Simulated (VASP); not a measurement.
A run of VASP 6.6.1:

File POSCAR:

```
Ca7BeF16
1.0
    0.0000000000      5.4620000000      5.4620000000
    5.4620000000      0.0000000000      5.4620000000
    5.4620000000      5.4620000000      0.0000000000
Be Ca F
1 7 16
Direct
    0.0000000000      0.0000000000      0.0000000000
    0.0000000000      0.0000000000      0.5000000000
    0.0000000000      0.5000000000      0.0000000000
    0.0000000000      0.5000000000      0.5000000000
    0.5000000000      0.0000000000      0.0000000000
    0.5000000000      0.0000000000      0.5000000000
    0.5000000000      0.5000000000      0.0000000000
    0.5000000000      0.5000000000      0.5000000000
    0.1162995510      0.1162995510      0.1162995510
    0.1162995510      0.1162995510      0.6511013470
    0.1162995510      0.6511013470      0.1162995510
    0.1194914490      0.6268361837      0.6268361837
    0.6511013470      0.1162995510      0.1162995510
    0.6268361837      0.1194914490      0.6268361837
    0.6268361837      0.6268361837      0.1194914490
    0.6268361837      0.6268361837      0.6268361837
    0.3731638163      0.3731638163      0.3731638163
    0.3731638163      0.3731638163      0.8805085510
    0.3731638163      0.8805085510      0.3731638163
    0.3488986530      0.8837004490      0.8837004490
    0.8805085510      0.3731638163      0.3731638163
    0.8837004490      0.3488986530      0.8837004490
    0.8837004490      0.8837004490      0.3488986530
    0.8837004490      0.8837004490      0.8837004490
```

Contents of INCAR.step1:

```
ALGO = Normal ; EDIFF = 1E-4
ENCUT = 520 ; GGA = PE
ISMEAR = -1 ; LASPH = T
LCHARG = F ; LREAL = Auto
LWAVE = T ; NBANDS = 110
NELM = 100 ; PREC = Accurate
SIGMA = 0.01
```

INCAR.step2

```
ALGO = Normal ; EDIFF = 1E-8
ENCUT = 520 ; ISIF = 2
ISMEAR = -1 ; ISTART = 1
LASPH = T ; LCHARG = F
LEFG = T ; LMIXTAU = T
LREAL = Auto ; LWAVE = F
METAGGA = R2SCAN ; NBANDS = 110
NELM = 100 ; PREC = Accurate
SIGMA = 0.01
```

The input KPOINTS:

```
k-points
0
Gamma
  3 3 3
```

Potentials or basis: VASP PAW PBE potentials, release 64 (Be, Ca_sv, F).

Run with:

```sh
$ cat potpaw_PBE.64/Be/POTCAR potpaw_PBE.64/Ca_sv/POTCAR potpaw_PBE.64/F/POTCAR > POTCAR
$ cp INCAR.step1 INCAR
$ mpirun -np 1 vasp_std > vasp.out
$ cp INCAR.step2 INCAR
$ mpirun -np 1 vasp_std > vasp.out
```

Hardware: 1 thread of Intel(R) Xeon(R) Platinum 8488C (Sapphire Rapids), on a shared host.

How long does it take, and how much memory?

Run time: 13 min on 1 thread of Intel(R) Xeon(R) Platinum 8488C (Sapphire Rapids) (shared host), peak memory 0.59 GiB. Counts: scf iterations 17, k points 4.
